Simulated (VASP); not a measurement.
# KTaF3 (Pm-3m) in VASP: further runs, part 2 of 2

VASP 6.6.1.

## 3. Relaxation of cell and atoms, PBEsol

This run uses another cell than the first one, of 17.22 Å³/atom, 1.110 times its volume.

The input, INCAR:

```
ALGO     = Normal         # electronic algorithm
EDIFF    = 1E-7           # SCF threshold, eV
EDIFFG   = -0.01          # ionic threshold
ENCUT    = 600            # plane-wave cutoff, eV
GGA      = PS             # functional
IBRION   = 2              # ionic algorithm
ISIF     = 3              # what is computed and relaxed
ISMEAR   = -1             # smearing method
LASPH    = T              # aspherical terms in the spheres
LCHARG   = F              # write CHGCAR
LREAL    = F              # projectors in reciprocal space
LWAVE    = F              # write WAVECAR
NELM     = 60             # most SCF steps
NSW      = 100            # ionic steps
PREC     = Accurate       # precision mode
SIGMA    = 0.02           # smearing width, eV
```

The input, KPOINTS:

```
k-points
0
Gamma
  6 6 6
```

The input, POSCAR:

```
KTaF3
1.0
    4.4154000000      0.0000000000      0.0000000000
    0.0000000000      4.4154000000      0.0000000000
    0.0000000000      0.0000000000      4.4154000000
K Ta F
1 1 3
Direct
    0.0000000000      0.0000000000      0.0000000000
    0.5000000000      0.5000000000      0.5000000000
    0.5000000000      0.5000000000      0.0000000000
    0.5000000000      0.0000000000      0.5000000000
    0.0000000000      0.5000000000      0.5000000000
```

Potentials or basis: VASP PAW PBE potentials, release 64 (K_sv, Ta_pv, F).

Command:

```bash
cat potpaw_PBE.64/K_sv/POTCAR potpaw_PBE.64/Ta_pv/POTCAR potpaw_PBE.64/F/POTCAR > POTCAR
mpirun -np 1 vasp_std > vasp.out
```

OUTCAR:

```text
EDIFF = 1E-7
   EDIFFG = -0.01
   ENCUT = 600
   GGA = PS
   IBRION = 2
   ISIF = 3
   ISMEAR = -1
   LASPH = T
   LREAL = F
   NELM = 60
   NSW = 100
   PREC = Accurate

 ion  position               nearest neighbor table
   1  0.000  0.000  0.000-
   2  0.500  0.500  0.500-   3 2.21   4 2.21   5 2.21   3 2.21   4 2.21   5 2.21
   3  0.500  0.500  0.000-   2 2.21   2 2.21
   4  0.500  0.000  0.500-   2 2.21   2 2.21
   5  0.000  0.500  0.500-   2 2.21   2 2.21

  LATTYP: Found a simple cubic cell.
 ALAT       =     4.4154000000

  Lattice vectors:

 A1 = (   4.4154000000,   0.0000000000,   0.0000000000)
 A2 = (   0.0000000000,   4.4154000000,   0.0000000000)
 A3 = (   0.0000000000,   0.0000000000,   4.4154000000)

Analysis of symmetry for initial positions (statically):
=====================================================================
 Subroutine PRICEL returns:
[... 218 lines left out ...]
 fundamental gap:      0.0100743097
 Fermi energy:         5.0687895663

 k-point     1 :       0.0000    0.0000    0.0000
  band No.  band energies     occupation
      1     -31.1474      2.00000
      2     -31.1474      2.00000
      3     -31.1474      2.00000
      4     -27.6221      2.00000
      5     -22.5701      2.00000
      6     -22.3123      2.00000
[... 567 lines left out ...]
--------------------------------------- Ionic step        3  -------------------------------------------

 number of electron      41.0000031 magnetization

 Free energy of the ion-electron system (eV)
  ---------------------------------------------------
  ext. energy  EPLUGINS =         0.00000000
  ---------------------------------------------------
  free energy    TOTEN  =       -28.60025702 eV

  energy without entropy =      -28.58392758  energy(sigma->0) =      -28.59209230

 E-fermi :   5.0204     XC(G=0):  -9.9747

 val. band max:        5.0119557114   @ k =   0.3333   0.1667   0.1667
 cond. band min:       5.0225073323   @ k =   0.3333   0.3333   0.1667
 fundamental gap:      0.0105516208
 Fermi energy:         5.0204480503

 k-point     1 :       0.0000    0.0000    0.0000
  band No.  band energies     occupation
      1     -31.1947      2.00000
      2     -31.1947      2.00000
      3     -31.1947      2.00000
      4     -27.6576      2.00000
      5     -22.5786      2.00000
      6     -22.3225      2.00000
[... 561 lines left out ...]
  FREE ENERGIE OF THE ION-ELECTRON SYSTEM (eV)
  ---------------------------------------------------
  free  energy   TOTEN  =       -28.6002570179 eV

  energy  without entropy=      -28.5839275816  energy(sigma->0) =      -28.59209230

 reached required accuracy - stopping structural energy minimisation
```

CONTCAR:

```text
KTaF3
   1.00000000000000
     4.2623431840998158    0.0000000000000000    0.0000000000000000
     0.0000000000000000    4.2623431840998158    0.0000000000000000
    -0.0000000000000000   -0.0000000000000000    4.2623431840998158
  K               Ta              F
     1     1     3
Direct
     0.0000000000000000    0.0000000000000000    0.0000000000000000
     0.5000000000000000    0.5000000000000000    0.5000000000000000
     0.5000000000000000    0.5000000000000000    0.0000000000000000
     0.5000000000000000    0.0000000000000000    0.5000000000000000
     0.0000000000000000    0.5000000000000000    0.5000000000000000

  0.00000000E+00  0.00000000E+00  0.00000000E+00
  0.00000000E+00  0.00000000E+00  0.00000000E+00
  0.00000000E+00  0.00000000E+00  0.00000000E+00
  0.00000000E+00  0.00000000E+00  0.00000000E+00
  0.00000000E+00  0.00000000E+00  0.00000000E+00
```

Run time: 51 s. Hardware: 1 thread of Intel Xeon 6975P-C (Granite Rapids), shared host; peak memory 0.24 GiB.

Results:

- Free energy: -28.6003 eV
- Relaxed volume: 15.49 Å³/atom
- Relaxed cell: a = 4.262 Å, b = 4.262 Å, c = 4.262 Å, α = 90.00°, β = 90.00°, γ = 90.00°
- Space group after relaxing (to 0.05 Å): Pm-3m (No. 221)
- Energy gained by relaxing: 42.1 meV/atom
- Ionic steps: 3
- Pressure after relaxing: 0.0 GPa

Step by step:
| step | energy change (eV) | largest force (eV/Å) | pressure (GPa) | volume (Å³) |
| --- | --- | --- | --- | --- |
| 1 | 0.0000 | 0.0000 | -7.01 | 86.08 |
| 2 | -0.2098 | 0.0000 | 0.46 | 77.04 |
| 3 | -0.2104 | 0.0000 | 0.01 | 77.44 |

Final structure:
```
CELL_PARAMETERS angstrom
4.26234 0.00000 0.00000
0.00000 4.26234 0.00000
0.00000 0.00000 4.26234
ATOMIC_POSITIONS crystal
K 0.00000 0.00000 0.00000
Ta 0.50000 0.50000 0.50000
F 0.50000 0.50000 0.00000
F 0.50000 0.00000 0.50000
F 0.00000 0.50000 0.50000
```

Levels at points of the mesh, in eV from the Fermi level:
```csv
k point,band 16,band 17,band 18,band 19,band 20,band 21,band 22,band 23,band 24
"(0.00, 0.00, 0.00)",-8.44,-8.37,-8.37,-8.37,-1.48,-1.04,-1.04,-1.04,1.23
"(0.50, 0.00, 0.00)",-8.87,-8.59,-8.45,-8.45,-0.86,0.10,0.10,0.67,1.49
"(0.50, 0.50, 0.00)",-8.97,-8.63,-8.63,-7.97,0.06,0.06,0.77,1.16,3.77
"(0.50, 0.50, 0.50)",-9.67,-7.96,-7.96,-7.96,1.00,1.00,1.00,2.67,2.67
```

Caveat: the PAW data sets were made with another functional, which shifts forces and pressure a little; spin-orbit coupling is left out, which moves the levels of the heavy elements; an odd number of electrons without spin polarisation forces a metal; a magnetic or distorted state may lie lower.
